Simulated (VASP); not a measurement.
Given:

```xyz
4
Lattice="1.9856 -3.4392 -0.0688 1.9856 3.4392 0.0688 0.0000 0.1032 5.1613" Properties=species:S:1:pos:R:3 pbc="T T T"
Ni     1.9856     3.4909     2.6494
Ni     1.9856     3.4392     0.0688
Sb     1.9856     1.1717     1.3134
Sb     1.9856    -1.0684     3.8479
```

Calculation: PBE GGA, VASP's PBE PAW potentials (set 64) (plane waves; VASP). Numerical set-up: 480 eV cut-off, 8×8×6 Γ-centred mesh, first-order Methfessel-Paxton smearing of 0.10 eV, potentials Ni Sb.

Unless said otherwise, spin-orbit coupling is left out, though it shifts the bands of the heavy elements here.

### Question
Estimate the energy per atom (σ→0), band gap (on the k-mesh) with the smallest direct gap where there is one.

### Answer

```yaml
band gap (on the k-mesh): none (metal, semimetal or under 0.01 eV)
energy per atom (σ→0): -5.072 eV/atom
```

The absolute energy has meaning only against runs of the same code, potentials and settings.

The compound is NiSb in the NiAs type structure. This cell was strained or had an atom moved on purpose. Symmetry was kept, so distortions that lower it aren't found. The run is not spin-polarised, so no magnetic state was tried.
